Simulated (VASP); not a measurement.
Level of theory: PBE GGA with D3 dispersion (Becke-Johnson damping), VASP's PBE PAW potentials (set 64) (plane waves; VASP).

A VASP calculation is set up with these files.

**KPOINTS_OPT**
```
k-points along high-symmetry lines
15
Line-mode
Reciprocal
  0.000000   0.000000   0.000000 ! GAMMA
  0.500000   0.000000   0.000000 ! M

  0.500000   0.000000   0.000000 ! M
  0.333333   0.333333   0.000000 ! K

  0.333333   0.333333   0.000000 ! K
  0.000000   0.000000   0.000000 ! GAMMA
```

### INCAR
```
SYSTEM = SnS2 monolayer
PREC = Accurate
ENCUT = 400
EDIFF = 1E-6
NELM = 100
ALGO = Normal
LREAL = .FALSE.
LASPH = .TRUE.
ISMEAR = 0
SIGMA = 0.05
GGA = PE
IVDW = 12
LMAXMIX = 4
LWAVE = .FALSE.
LCHARG = .FALSE.
LDIPOL = .TRUE.
IDIPOL = 3
DIPOL = 0.5 0.5 0.5
LVHAR = .TRUE.
LORBIT = 11
ISIF = 2
ISYM = 0
EFIELD = 0.2
```

File KPOINTS:
```
Automatic mesh
0
Gamma
12 12 1
0 0 0
```

File POSCAR:
```
SnS2 monolayer
1
    3.6669254123     0.0000000000     0.0000000000
   -1.8334627062     3.1756508564     0.0000000000
    0.0000000000     0.0000000000    18.7754687444
S Sn
2 1
Direct
  0.6666670000   0.3333330000   0.4210207179
  0.3333330000   0.6666670000   0.5789792821
  0.0000000000   0.0000000000   0.5000000000
```

POTCAR, in this order: S Sn_d (PBE.64 set). Program: vasp_std.

The resulting files:

OUTCAR:
```
 ion  position               nearest neighbor table
   1  0.667  0.333  0.421-   3 2.58   3 2.58   3 2.58
   2  0.333  0.667  0.579-   3 2.58   3 2.58   3 2.58
   3  0.000  0.000  0.500-   1 2.58   2 2.58   1 2.58   2 2.58   1 2.58   2 2.58
 Subroutine IBZKPT returns following result:
 Found     74 irreducible k-points:

 Following reciprocal coordinates:
            Coordinates               Weight
  0.000000  0.000000  0.000000      1.000000
  0.083333 -0.000000  0.000000      2.000000
  0.000000  0.083333  0.000000      2.000000
 -0.083333  0.083333  0.000000      2.000000
  0.166667  0.000000  0.000000      2.000000
  0.000000  0.166667  0.000000      2.000000
 -0.166667  0.166667  0.000000      2.000000
  0.250000 -0.000000  0.000000      2.000000
  0.000000  0.250000  0.000000      2.000000
 -0.250000  0.250000  0.000000      2.000000
  0.333333 -0.000000  0.000000      2.000000
  0.000000  0.333333  0.000000      2.000000
 -0.333333  0.333333  0.000000      2.000000
  0.416667 -0.000000  0.000000      2.000000
  0.000000  0.416667  0.000000      2.000000
 -0.416667  0.416667  0.000000      2.000000
  0.500000 -0.000000  0.000000      1.000000
  0.000000  0.500000  0.000000      1.000000
  0.500000  0.500000  0.000000      1.000000
  0.083333  0.083333  0.000000      2.000000
 -0.083333  0.166667  0.000000      2.000000
 -0.166667  0.083333  0.000000      2.000000
  0.166667  0.083333  0.000000      2.000000
 -0.083333  0.250000  0.000000      2.000000
 -0.250000  0.166667  0.000000      2.000000
 -0.166667  0.250000  0.000000      2.000000
  0.083333  0.166667  0.000000      2.000000
  0.250000 -0.083333  0.000000      2.000000
  0.250000  0.083333  0.000000      2.000000
 -0.083333  0.333333  0.000000      2.000000
 -0.333333  0.250000  0.000000      2.000000
 -0.250000  0.333333  0.000000      2.000000
  0.083333  0.250000  0.000000      2.000000
  0.333333 -0.083333  0.000000      2.000000
  0.333333  0.083333  0.000000      2.000000
 -0.083333  0.416667  0.000000      2.000000
 -0.416667  0.333333  0.000000      2.000000
 -0.333333  0.416667  0.000000      2.000000
  0.083333  0.333333  0.000000      2.000000
  0.416667 -0.083333  0.000000      2.000000
   k-points           NKPTS =     74   k-points in BZ     NKDIM =     74   number of bands    NBANDS=     17
   number of dos      NEDOS =    301   number of ions     NIONS =      3
   total plane-waves  NPLWV =  72576
   dimension x,y,z NGX =    24 NGY =   24 NGZ =  126
   dimension x,y,z NGXF=    48 NGYF=   48 NGZF=  252
   ions per type =               2   1
   PREC   = accura    normal or accurate (medium, high low for compatibility)
   ISTART =      0    job   : 0-new  1-cont  2-samecut
   ICHARG =      2    charge: 1-file 2-atom 10-const
   ISPIN  =      1    spin polarized calculation?
   LNONCOLLINEAR =      F non collinear calculations
   LSORBIT =      F    spin-orbit coupling
   INIWAV =      1    electr: 0-lowe 1-rand  2-diag
   ENCUT  =  400.0 eV  29.40 Ry    5.42 a.u.   5.98  5.98 30.62*2*pi/ulx,y,z
   NELM   =    100;   NELMIN=  2; NELMDL= -5     # of ELM steps
   EDIFF  = 0.1E-05   stopping-criterion for ELM
   LREAL  =      F    real-space projection
   NLSPLINE    = F    spline interpolate recip. space projectors
   LMAXMIX     =    4 max onsite mixed and CHGCAR
   VOSKOWN=      0    Vosko Wilk Nusair interpolation
   EDIFFG = 0.1E-04   stopping-criterion for IOM
   NSW    =      0    number of steps for IOM
   NBLOCK =      1;   KBLOCK =      1    inner block; outer block
   IBRION =     -1    ionic relax: 0-MD 1-quasi-New 2-CG
   NFREE  =      0    steps in history (QN), initial steepest desc. (CG)
   ISIF   =      2    stress and relaxation
...
```

**OSZICAR**
```
       N       E                     dE             d eps       ncg     rms          rms(c)
DAV:   1     0.175241579207E+03    0.17524E+03   -0.10477E+04  2964   0.107E+03
DAV:   2     0.556718751735E+01   -0.16967E+03   -0.16689E+03  3381   0.255E+02
DAV:   3    -0.132403099837E+02   -0.18807E+02   -0.18683E+02  3110   0.101E+02
DAV:   4    -0.137542400390E+02   -0.51393E+00   -0.51368E+00  3790   0.195E+01
DAV:   5    -0.137661682280E+02   -0.11928E-01   -0.11928E-01  3809   0.271E+00    0.844E+00
DAV:   6    -0.132389351990E+02    0.52723E+00   -0.14370E+00  4037   0.128E+01    0.605E+00
DAV:   7    -0.132248261589E+02    0.14109E-01   -0.54555E-01  3310   0.512E+00    0.123E+00
DAV:   8    -0.132141034696E+02    0.10723E-01   -0.67452E-02  3596   0.277E+00    0.561E-01
DAV:   9    -0.132141566921E+02   -0.53223E-04   -0.63222E-03  3542   0.527E-01    0.195E-01
DAV:  10    -0.132141867429E+02   -0.30051E-04   -0.79946E-04  3944   0.281E-01    0.100E-01
DAV:  11    -0.132142107565E+02   -0.24014E-04   -0.12488E-04  3616   0.816E-02    0.319E-02
DAV:  12    -0.132142336461E+02   -0.22890E-04   -0.25508E-05  3968   0.458E-02    0.215E-02
DAV:  13    -0.132142662672E+02   -0.32621E-04   -0.17044E-05  3608   0.239E-02    0.859E-03
DAV:  14    -0.132142923790E+02   -0.26112E-04   -0.59502E-06  3384   0.120E-02    0.752E-03
DAV:  15    -0.132143124474E+02   -0.20068E-04   -0.27836E-06  2984   0.734E-03    0.525E-03
DAV:  16    -0.132143352625E+02   -0.22815E-04   -0.53428E-06  2968   0.939E-03    0.411E-03
DAV:  17    -0.132143405302E+02   -0.52678E-05   -0.20604E-07  2760   0.341E-03    0.381E-03
DAV:  18    -0.132143547159E+02   -0.14186E-04   -0.72431E-07  2652   0.340E-03    0.217E-03
DAV:  19    -0.132143567434E+02   -0.20275E-05   -0.49952E-08  3013   0.163E-03    0.155E-03
DAV:  20    -0.132143617458E+02   -0.50024E-05   -0.23178E-07  2847   0.175E-03    0.193E-03
DAV:  21    -0.132143623519E+02   -0.60616E-06   -0.29366E-08  2916   0.101E-03
   1 F= -.13910480E+02 E0= -.13910480E+02  d E =-.296390E-13
       N       E                     dE             ncg
```

File OUTCAR:
```
------------------------ aborting loop because EDIFF is reached ----------------------------------------
 Edisp (eV)   -0.69612
  FORCE on cell =-STRESS in cart. coord.  units (eV):
  Direction    XX          YY          ZZ          XY          YZ          ZX
  --------------------------------------------------------------------------------------
  Total      -0.09354    -0.09355    -0.04077    -0.00001    -0.00001     0.00003
  in kB      -0.68544    -0.68555    -0.29877    -0.00009    -0.00010     0.00018
  external pressure =       -0.56 kB  Pullay stress =        0.00 kB
  volume of cell :      218.64
      direct lattice vectors                 reciprocal lattice vectors
     3.666925412  0.000000000  0.000000000     0.272708029  0.157448039  0.000000000
    -1.833462706  3.175650856  0.000000000     0.000000000  0.314896078  0.000000000
     0.000000000  0.000000000 18.775468744     0.000000000  0.000000000  0.053260987
  FREE ENERGIE OF THE ION-ELECTRON SYSTEM (eV)
  ---------------------------------------------------
  free  energy   TOTEN  =       -13.9104796241 eV

  energy  without entropy=      -13.9104796241  energy(sigma->0) =      -13.91047962

 total charge

# of ion       s       p       d       tot
------------------------------------------
    1        1.365   2.329   0.000   3.695
    2        1.363   2.336   0.000   3.700
    3        1.018   1.026  10.138  12.183
--------------------------------------------------
tot          3.747   5.692  10.138  19.577
```
(Selected blocks of OUTCAR.)

The cell holds a wide vacuum, so values per volume refer to the whole cell. The sign of EFIELD follows VASP, where electrons move along the field's direction.

The cell is a sheet with vacuum, built from a generated structure.
